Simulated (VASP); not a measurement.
# TiCl2 (Fm-3m) in VASP: settings compared

Aim: see how the results for TiCl2 move with the level of theory and the settings. Levels: PBEsol, r2SCAN, PBEsol+U. Tasks: single point, relaxation of cell and atoms.

Everything below comes from runs of VASP 6.6.1. Logs are shortened: lines on timing, memory, paths and dates and some standing lists are left out, and cuts for length are marked.

**1. The crystal as given**

It takes space group Fm-3m (No. 225, cubic). The conventional cell has a = 6.026 Å, b = 6.026 Å, c = 6.026 Å, α = 90.00°, β = 90.00°, γ = 90.00°. Around Ti (site symmetry m-3m) lie 8 Cl at 2.61 Å. Cl (site symmetry -43m) is surrounded by 4 Ti at 2.61 Å.

The cell was built by a generator and needn't be a form met in nature.

**2. Single point, PBEsol**

Contents of INCAR:

```
  ALGO = Normal
  EDIFF = 1E-6
  ENCUT = 520
  GGA = PS
  ISIF = 2
  ISMEAR = 0
  LASPH = T
  LCHARG = F
  LREAL = F
  LWAVE = F
  NBANDS = 20
  NELM = 100
  PREC = Accurate
  SIGMA = 0.02
```

Contents of KPOINTS:

```
k-points
0
Gamma
  8 8 8
```

Contents of POSCAR:

```
TiCl2
1.0
    0.0000000000      3.0128613184      3.0128613184
    3.0128613184      0.0000000000      3.0128613184
    3.0128613184      3.0128613184      0.0000000000
Ti Cl
1 2
Direct
    0.0000000000      0.0000000000      0.0000000000
    0.2500000000      0.2500000000      0.2500000000
    0.7500000000      0.7500000000      0.7500000000
```

Potentials or basis: VASP PAW PBE potentials, release 64 (Ti_sv, Cl).

On the command line:

```sh
cat potpaw_PBE.64/Ti_sv/POTCAR potpaw_PBE.64/Cl/POTCAR > POTCAR
mpirun -np 1 vasp_std > vasp.out
```

OUTCAR:

```text
EDIFF = 1E-6
   ENCUT = 520
   GGA = PS
   ISIF = 2
   ISMEAR = 0
   LASPH = T
   LREAL = F
   NELM = 100
   PREC = Accurate

 ion  position               nearest neighbor table
   1  0.000  0.000  0.000-   3 2.61   3 2.61   3 2.61   2 2.61   3 2.61   2 2.61   2 2.61   2 2.61

   2  0.250  0.250  0.250-   1 2.61   1 2.61   1 2.61   1 2.61
   3  0.750  0.750  0.750-   1 2.61   1 2.61   1 2.61   1 2.61

  LATTYP: Found a face centered cubic cell.
 ALAT       =     6.0257226368

  Lattice vectors:

 A1 = (   0.0000000000,   3.0128613184,   3.0128613184)
 A2 = (   3.0128613184,   0.0000000000,   3.0128613184)
 A3 = (   3.0128613184,   3.0128613184,   0.0000000000)

Analysis of symmetry for initial positions (statically):
=====================================================================
 Subroutine PRICEL returns:
 Original cell was already a primitive cell.

 Routine SETGRP: Setting up the symmetry group for a
 face centered cubic supercell.

 Subroutine GETGRP returns: Found 48 space group operations
[... 9 lines left out ...]

 Routine SETGRP: Setting up the symmetry group for a
 face centered cubic supercell.

 Subroutine GETGRP returns: Found 48 space group operations
[... 11 lines left out ...]
                                     Primitive cell

  volume of cell :      54.6975

  direct lattice vectors                    reciprocal lattice vectors
     0.000000000  3.012861318  3.012861318    -0.165955199  0.165955199  0.165955199
     3.012861318  0.000000000  3.012861318     0.165955199 -0.165955199  0.165955199
     3.012861318  3.012861318  0.000000000     0.165955199  0.165955199 -0.165955199

  length of vectors
     4.260829338  4.260829338  4.260829338     0.287442837  0.287442837  0.287442837

  position of ions in fractional coordinates (direct lattice)
     0.000000000  0.000000000  0.000000000
     0.250000000  0.250000000  0.250000000
     0.750000000  0.750000000  0.750000000

  ion indices of the primitive-cell ions
   primitive index   ion index
                 1           1
                 2           2
                 3           3

----------------------------------------------------------------------------------------

 KPOINTS: k-points

Automatic generation of k-mesh.
 Grid dimensions read from file:
 generate k-points for:    8    8    8

 Generating k-lattice:

  Cartesian coordinates                     Fractional coordinates (reciprocal lattice)
    -0.020744400  0.020744400  0.020744400     0.125000000  0.000000000  0.000000000
     0.020744400 -0.020744400  0.020744400     0.000000000  0.125000000  0.000000000
     0.020744400  0.020744400 -0.020744400     0.000000000  0.000000000  0.125000000

  Length of vectors
     0.035930355  0.035930355  0.035930355

  Shift w.r.t. Gamma in fractional coordinates (k-lattice)
     0.000000000  0.000000000  0.000000000

 Subroutine IBZKPT returns following result:
 ===========================================

 Found     29 irreducible k-points:

 Following reciprocal coordinates:
            Coordinates               Weight
  0.000000  0.000000  0.000000      1.000000
  0.125000  0.000000  0.000000      8.000000
  0.250000  0.000000  0.000000      8.000000
  0.375000  0.000000  0.000000      8.000000
  0.500000  0.000000  0.000000      4.000000
  0.125000  0.125000  0.000000      6.000000
[... 16 lines left out ...]
  0.500000  0.250000  0.125000     48.000000
 -0.375000  0.250000  0.125000     24.000000
 [... further k-points ...]
   k-points           NKPTS =     29   k-points in BZ     NKDIM =     29   number of bands    NBANDS=     20
   number of dos      NEDOS =    301   number of ions     NIONS =      3
   total plane-waves  NPLWV =  32768
   dimension x,y,z NGX =    32 NGY =   32 NGZ =   32
   dimension x,y,z NGXF=    64 NGYF=   64 NGZF=   64
   ions per type =               1   2
   NGX,Y,Z   is equivalent  to a cutoff of  12.49, 12.49, 12.49 a.u.
   NGXF,Y,Z  is equivalent  to a cutoff of  24.97, 24.97, 24.97 a.u.
 SYSTEM =  unknown system
   PREC   = accura    normal or accurate (medium, high low for compatibility)
   ISTART =      0    job   : 0-new  1-cont  2-samecut
   ICHARG =      2    charge: 1-file 2-atom 10-const
   ISPIN  =      1    spin polarized calculation?
   LNONCOLLINEAR =      F non collinear calculations
   LSORBIT =      F    spin-orbit coupling
   LASPH  =      T    aspherical Exc in radial PAW
   ENCUT  =  520.0 eV  38.22 Ry    6.18 a.u.   7.92  7.92  7.92*2*pi/ulx,y,z
   NELM   =    100;   NELMIN=  2; NELMDL= -5     # of ELM steps
   EDIFF  = 0.1E-05   stopping-criterion for ELM
   LREAL  =      F    real-space projection
   EDIFFG = 0.1E-04   stopping-criterion for IOM
   NSW    =      0    number of steps for IOM
   IBRION =     -1    ionic relax: 0-MD 1-quasi-New 2-CG
   NFREE  =      0    steps in history (QN), initial steepest desc. (CG)
   ISIF   =      2    stress and relaxation
   ISYM   =      2    0-nonsym 1-usesym 2-fastsym
   POTIM  = 0.5000    time-step for ionic-motion
   TEBEG  =    0.0;   TEEND  =   0.0 temperature during run
   PSTRESS=    0.0 pullay stress
   NELECT =      26.0000    total number of electrons
   NUPDOWN=      -1.0000    fix difference up-down
   EMIN   =  10.00;   EMAX   =-10.00  energy-range for DOS
   EFERMI =   0.00;   METHOD = LEGACY
   ISMEAR =     0;   SIGMA  =   0.02  broadening in eV -4-tet -1-fermi 0-gaus
   EFERMI_NEDOS =   21; number of points for ismear=-14 and -15
   IALGO  =     38    algorithm
   IMIX   =      4    mixing-type and parameters
     AMIX     =   0.40;   BMIX     =  1.00
     AMIX_MAG =   1.60;   BMIX_MAG =  1.00
  volume/ion in A,a.u.               =      18.23       123.04
  Fermi-wavevector in a.u.,A,eV,Ry     =   1.277645  2.414399 22.209828  1.632376
  Thomas-Fermi vector in A             =   2.410233
   LORBIT       =      0    0 simple, 1 ext, 2 COOP (PROOUT), +10 PAW based schemes
   GGA     = PS    functional components
   LHFCALC =     F    Hartree Fock is set to
   AEXX    =    0.0000 exact exchange contribution
   IVDW    =     0    specifies the selected vdW correction
   LEPSILON=     F    determine dielectric tensor
   LRPA    =     F    only Hartree local field effects (RPA)
 non-spin polarized calculation
 Gauss-broadening in eV      SIGMA  =   0.02
  energy-cutoff  :      520.00
  volume of cell :       54.70
 maximum number of plane-waves:      1480
   NGX = 15   NGY = 15   NGZ = 15

 number of electron      26.0000001 magnetization

 Free energy of the ion-electron system (eV)
  ---------------------------------------------------
  ext. energy  EPLUGINS =         0.00000000
  ---------------------------------------------------
  free energy    TOTEN  =       -15.25255459 eV

  energy without entropy =      -15.25029832  energy(sigma->0) =      -15.25142646

 E-fermi :   7.5067     XC(G=0): -10.5239

 val. band max:        7.5012923224   @ k =   0.5000   0.1250   0.0000
 cond. band min:       7.5174449073   @ k =  -0.1250   0.1250   0.0000
 fundamental gap:      0.0161525849
 Fermi energy:         7.5066953242

 k-point     1 :       0.0000    0.0000    0.0000
  band No.  band energies     occupation
      1     -50.0986      2.00000
      2     -26.4862      2.00000
      3     -26.4862      2.00000
      4     -26.4862      2.00000
      5     -11.1789      2.00000
      6      -8.6282      2.00000
[... 12 lines left out ...]
     19      11.4696      0.00000
     20      11.4696      0.00000

 k-point     2 :       0.1250    0.0000    0.0000
  band No.  band energies     occupation
      1     -50.0985      2.00000
      2     -26.4896      2.00000
      3     -26.4867      2.00000
      4     -26.4867      2.00000
      5     -11.0799      2.00000
      6      -8.7470      2.00000
[... 12 lines left out ...]
     19      11.8964      0.00000
     20      11.8980      0.00000

 k-point     3 :       0.2500    0.0000    0.0000
  band No.  band energies     occupation
      1     -50.0982      2.00000
      2     -26.4980      2.00000
      3     -26.4877      2.00000
      4     -26.4877      2.00000
      5     -10.8038      2.00000
      6      -9.0578      2.00000
[... 12 lines left out ...]
     19      12.3566      0.00000
     20      12.9288      0.00000

 k-point     4 :       0.3750    0.0000    0.0000
  band No.  band energies     occupation
      1     -50.0978      2.00000
      2     -26.5062      2.00000
      3     -26.4888      2.00000
      4     -26.4888      2.00000
      5     -10.4063      2.00000
      6      -9.4726      2.00000
[... 12 lines left out ...]
     19      13.0668      0.00000
     20      14.2622      0.00000

 k-point     5 :       0.5000    0.0000    0.0000
  band No.  band energies     occupation
      1     -50.0977      2.00000
      2     -26.5097      2.00000
      3     -26.4893      2.00000
      4     -26.4893      2.00000
      5     -10.0240      2.00000
      6      -9.8572      2.00000
[... 12 lines left out ...]
     19      13.4007      0.00000
     20      15.1773      0.00000
[... 353 lines left out ...]
      6      -9.5086      2.00000
[... 12 lines left out ...]
     19      13.2473      0.00000
     20      14.3970      0.00000

 k-point    22 :       0.3750    0.2500    0.1250
  band No.  band energies     occupation
      1     -50.0979      2.00000
      2     -26.5005      2.00000
      3     -26.4917      2.00000
      4     -26.4891      2.00000
      5     -10.5974      2.00000
      6      -9.2317      2.00000
[... 12 lines left out ...]
     19      12.4118      0.00000
     20      14.0376      0.00000

 k-point    23 :       0.5000    0.2500    0.1250
  band No.  band energies     occupation
      1     -50.0977      2.00000
      2     -26.5048      2.00000
      3     -26.4946      2.00000
      4     -26.4903      2.00000
      5     -10.2626      2.00000
      6      -9.5394      2.00000
[... 12 lines left out ...]
     19      13.0778      0.00000
     20      14.8945      0.00000

 k-point    24 :      -0.3750    0.2500    0.1250
  band No.  band energies     occupation
      1     -50.0975      2.00000
      2     -26.5065      2.00000
      3     -26.4958      2.00000
      4     -26.4909      2.00000
      5      -9.9361      2.00000
      6      -9.8509      2.00000
[... 12 lines left out ...]
     19      12.9125      0.00000
     20      15.2428      0.00000

 [... further k-points ...]
[... 5 lines left out ...]
  --------------------------------------------------------------------------------------
  -------------------------------------------------------------------------------------
  Total        0.0460579      0.0460579      0.0460579      0.0000000     -0.0000000      0.0000000
  in kB        1.3491109      1.3491109      1.3491109      0.0000000     -0.0000000      0.0000000
  external PRESSURE =       1.3491109 kB  Pullay stress =       0.0000000 kB

 VOLUME and BASIS-vectors are now :
 -----------------------------------------------------------------------------
  energy-cutoff  :      520.00
  volume of cell :       54.70
      direct lattice vectors                 reciprocal lattice vectors
     0.000000000  3.012861318  3.012861318    -0.165955199  0.165955199  0.165955199
     3.012861318  0.000000000  3.012861318     0.165955199 -0.165955199  0.165955199
     3.012861318  3.012861318  0.000000000     0.165955199  0.165955199 -0.165955199

 POSITION                                       TOTAL-FORCE (eV/Angst)
 -----------------------------------------------------------------------------------
      0.00000      0.00000      0.00000        -0.000000      0.000000      0.000000
      1.50643      1.50643      1.50643         0.000000      0.000000      0.000000
      4.51929      4.51929      4.51929        -0.000000     -0.000000     -0.000000
 -----------------------------------------------------------------------------------
    total drift:                                0.000000     -0.000000      0.000000

  FREE ENERGIE OF THE ION-ELECTRON SYSTEM (eV)
  ---------------------------------------------------
  free  energy   TOTEN  =       -15.2525545927 eV

  energy  without entropy=      -15.2502983177  energy(sigma->0) =      -15.25142646
```

Wall time 16 s (1 thread of AMD EPYC 9R45 (Zen 5), shared host); peak memory 0.16 GiB.

What came out:

| Quantity | Value |
| --- | --- |
| Free energy | -15.2526 eV |
| Pressure | 0.1 GPa |
| Band gap on the k mesh | none (metal or under the smearing width) |

Levels at points of the mesh, in eV from the Fermi level:
| k point | band 11 | band 12 | band 13 | band 14 | band 15 | band 16 |
| --- | --- | --- | --- | --- | --- | --- |
| (0.00, 0.00, 0.00) | -3.99 | -3.99 | -0.42 | -0.42 | 2.13 | 2.13 |
| (0.50, 0.00, 0.00) | -5.65 | -5.65 | -0.05 | -0.05 | 0.72 | 1.90 |
| (0.50, 0.50, 0.00) | -4.14 | -3.03 | -0.56 | 0.35 | 0.74 | 1.27 |

Caveat: the PAW data sets were made with another functional, which shifts forces and pressure a little; semilocal functionals often make such compounds metallic where correlation or magnetic order opens a gap, which also shifts bond lengths.

**3. Single point, PBEsol**

This run uses another cell than the first one, of 19.07 Å³/atom, 1.046 times its volume.

Contents of INCAR:

```
SYSTEM = TiCl2
  PREC = Accurate
  ENCUT = 520
  EDIFF = 1E-6
  ISMEAR = 0
  SIGMA = 0.02
  LREAL = .False.
  LASPH = .True.
  NELM = 60
  ALGO = Normal
  ISIF = 2
  LWAVE = .False.
  LCHARG = .False.
  GGA = PS
  NBANDS = 20
```

Contents of KPOINTS:

```
regular mesh
0
Gamma
  8 8 8
  0 0 0
```

Contents of POSCAR:

```
TiCl2
1.0
    0.0000000000      3.0585208701      3.0585208701
    3.0585208701      0.0000000000      3.0585208701
    3.0585208701      3.0585208701      0.0000000000
Ti Cl
1 2
Direct
    0.0000000000      0.0000000000      0.0000000000
    0.2500000000      0.2500000000      0.2500000000
    0.7500000000      0.7500000000      0.7500000000
```

Potentials or basis: VASP PAW PBE potentials, release 64 (Ti_sv, Cl).

On the command line:

```sh
cat potpaw_PBE.64/Ti_sv/POTCAR potpaw_PBE.64/Cl/POTCAR > POTCAR
mpirun -np 1 vasp_std > vasp.out
```

OUTCAR:

```text
SYSTEM = TiCl2
   PREC = Accurate
   ENCUT = 520
   EDIFF = 1E-6
   ISMEAR = 0
   LREAL = .False.
   LASPH = .True.
   NELM = 60
   ISIF = 2
   GGA = PS

 ion  position               nearest neighbor table
   1  0.000  0.000  0.000-   3 2.65   3 2.65   3 2.65   2 2.65   3 2.65   2 2.65   2 2.65   2 2.65

   2  0.250  0.250  0.250-   1 2.65   1 2.65   1 2.65   1 2.65
   3  0.750  0.750  0.750-   1 2.65   1 2.65   1 2.65   1 2.65

  LATTYP: Found a face centered cubic cell.
 ALAT       =     6.1170417402

  Lattice vectors:

 A1 = (   0.0000000000,   3.0585208701,   3.0585208701)
[... 194 lines left out ...]
      6      -9.1006      2.00000
[... 541 lines left out ...]
     19      12.3653      0.00000
     20      14.5082      0.00000

 [... further k-points ...]
[... 5 lines left out ...]
  --------------------------------------------------------------------------------------
  -------------------------------------------------------------------------------------
  Total       -1.0420977     -1.0420977     -1.0420977      0.0000000     -0.0000000     -0.0000000
  in kB      -29.1779437    -29.1779437    -29.1779437      0.0000000     -0.0000000     -0.0000000
  external PRESSURE =     -29.1779437 kB  Pullay stress =       0.0000000 kB

 VOLUME and BASIS-vectors are now :
 -----------------------------------------------------------------------------
  energy-cutoff  :      520.00
  volume of cell :       57.22
      direct lattice vectors                 reciprocal lattice vectors
     0.000000000  3.058520870  3.058520870    -0.163477714  0.163477714  0.163477714
     3.058520870  0.000000000  3.058520870     0.163477714 -0.163477714  0.163477714
     3.058520870  3.058520870  0.000000000     0.163477714  0.163477714 -0.163477714

 POSITION                                       TOTAL-FORCE (eV/Angst)
 -----------------------------------------------------------------------------------
      0.00000      0.00000      0.00000         0.000000     -0.000000     -0.000000
      1.52926      1.52926      1.52926        -0.000000     -0.000000     -0.000000
      4.58778      4.58778      4.58778        -0.000000      0.000000      0.000000
 -----------------------------------------------------------------------------------
    total drift:                                0.000000     -0.000000      0.000000

  FREE ENERGIE OF THE ION-ELECTRON SYSTEM (eV)
  ---------------------------------------------------
  free  energy   TOTEN  =       -15.2308813960 eV

  energy  without entropy=      -15.2282767896  energy(sigma->0) =      -15.22957909
```

OSZICAR:

```text
N       E                     dE             d eps       ncg     rms          rms(c)
DAV:   1     0.252239345679E+03    0.25224E+03   -0.12538E+04  1160   0.132E+03
DAV:   2     0.785196724164E+01   -0.24439E+03   -0.23487E+03  1260   0.354E+02
DAV:   3    -0.156940706877E+02   -0.23546E+02   -0.22974E+02  1560   0.108E+02
DAV:   4    -0.167060762828E+02   -0.10120E+01   -0.10019E+01  1668   0.211E+01
DAV:   5    -0.167292240784E+02   -0.23148E-01   -0.23129E-01  1524   0.302E+00    0.956E+00
DAV:   6    -0.153364862211E+02    0.13927E+01   -0.97052E+00  1384   0.249E+01    0.449E+00
DAV:   7    -0.152346067726E+02    0.10188E+00   -0.87794E-01  1348   0.895E+00    0.287E+00
DAV:   8    -0.152316616775E+02    0.29451E-02   -0.50730E-02  1380   0.175E+00    0.332E-01
DAV:   9    -0.152306401691E+02    0.10215E-02   -0.67258E-03  1444   0.741E-01    0.163E-01
DAV:  10    -0.152308301961E+02   -0.19003E-03   -0.42334E-04  1432   0.134E-01    0.404E-02
DAV:  11    -0.152308757795E+02   -0.45583E-04   -0.54014E-05  1476   0.423E-02    0.148E-02
DAV:  12    -0.152308816319E+02   -0.58524E-05   -0.11462E-05  1424   0.284E-02    0.731E-03
DAV:  13    -0.152308813960E+02    0.23591E-06   -0.26578E-06  1152   0.168E-02
   1 F= -.15230881E+02 E0= -.15229579E+02  d E =-.260461E-02
```

stdout:

```text
POSCAR found type information on POSCAR TiCl
 POSCAR found :  2 types and       3 ions
 scaLAPACK will be used
 -----------------------------------------------------------------------------
|                                                                             |
|                                                                             |
|     You enforced a specific xc type in the INCAR file but a different       |
|     I HOPE YOU KNOW WHAT YOU ARE DOING!                                     |
|                                                                             |
 -----------------------------------------------------------------------------

 LDA part: xc-table for (Slater+PW92), standard interpolation
 POSCAR, INCAR and KPOINTS ok, starting setup
 FFT: planning ... GRIDC
 FFT: planning ... GRID_SOFT
 FFT: planning ... GRID
 WAVECAR not read
 entering main loop
```

Wall time 16 s (1 thread of AMD EPYC 9R45 (Zen 5), shared host); peak memory 0.16 GiB.

Results:

```yaml
Free_energy: -15.2309 eV
Pressure: -2.9 GPa
Band_gap_on_the_k_mesh: none (metal or under the smearing width)
```

Levels at points of the mesh, in eV from the Fermi level:
| k point | band 9 | band 10 | band 11 | band 12 | band 13 | band 14 | band 15 | band 16 | band 17 | band 18 |
| --- | --- | --- | --- | --- | --- | --- | --- | --- | --- | --- |
| (0.00, 0.00, 0.00) | -7.00 | -3.98 | -3.98 | -3.98 | -0.37 | -0.37 | 1.96 | 1.96 | 1.96 | 2.30 |
| (0.50, 0.00, 0.00) | -6.11 | -5.80 | -5.53 | -5.53 | -0.04 | -0.04 | 0.64 | 1.73 | 1.73 | 5.02 |
| (0.50, 0.50, 0.00) | -7.09 | -4.09 | -4.09 | -3.08 | -0.51 | 0.32 | 0.64 | 1.16 | 1.16 | 3.97 |

Caveat: the PAW data sets were made with another functional, which shifts forces and pressure a little; semilocal functionals often make such compounds metallic where correlation or magnetic order opens a gap, which also shifts bond lengths.

[end of part 1 of 2]
